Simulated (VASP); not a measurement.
A convergence study with VASP on YN (rock salt): one setting is varied, all else stays as given below, so the limit is that of these other settings. Each run relaxes cell and ions from the cell shown.

```yaml
crystal:
  lattice:
    - [0.00000, 2.44000, 2.44000]
    - [2.44000, 0.00000, 2.44000]
    - [2.44000, 2.44000, 0.00000]
  atoms:
    - { symbol: Y, position: [0.00000, 0.00000, 0.00000] }
    - { symbol: N, position: [0.50000, 0.50000, 0.50000] }
```

Method: PBE GGA, VASP's PBE PAW potentials (set 64) (plane waves; VASP). The tightest run used: 700 eV cut-off, 13×13×13 Γ-centred mesh, Gaussian smearing of 0.050 eV, potentials Y_sv N.

Gaps are read on the run's mesh, which can miss a band edge.

**Question.** The settings run are 2×2×2 mesh; 3×3×3 mesh; 4×4×4 mesh; 5×5×5 mesh; 6×6×6 mesh; 7×7×7 mesh; 9×9×9 mesh; 10×10×10 mesh; 11×11×11 mesh; 12×12×12 mesh; 13×13×13 mesh. From which on does the relaxed volume stay within 0.02 Å³/atom of the tightest run?

**Answer.** From 6×6×6 mesh on: it is off by 0.019 there and by no more than 0.02 in any finer run, while 5×5×5 mesh is off by 0.031.
| setting | relaxed volume (Å³/atom) | E (eV/atom) | gap on the mesh (eV) | irreducible k-points | difference judged (Å³/atom) |
|---|---|---|---|---|---|
| 2×2×2 mesh | 15.002 | -8.5872 | 0.023 | 3 | 0.267 |
| 3×3×3 mesh | 14.902 | -9.0148 | 0.566 | 4 | 0.167 |
| 4×4×4 mesh | 14.798 | -9.0875 | 0.146 | 8 | 0.063 |
| 5×5×5 mesh | 14.766 | -9.1061 | 0.368 | 10 | 0.031 |
| 6×6×6 mesh | 14.754 | -9.1124 | 0.192 | 16 | 0.019 |
| 7×7×7 mesh | 14.744 | -9.1148 | 0.296 | 20 | 0.009 |
| 9×9×9 mesh | 14.736 | -9.1163 | 0.263 | 35 | 0.001 |
| 10×10×10 mesh | 14.737 | -9.1166 | 0.204 | 47 | 0.002 |
| 11×11×11 mesh | 14.736 | -9.1167 | 0.245 | 56 | 0.001 |
| 12×12×12 mesh | 14.736 | -9.1168 | 0.206 | 72 | 0.001 |
| 13×13×13 mesh | 14.735 | -9.1168 | 0.234 | 84 | 0.000 |

The compound is YN in the rock salt structure.
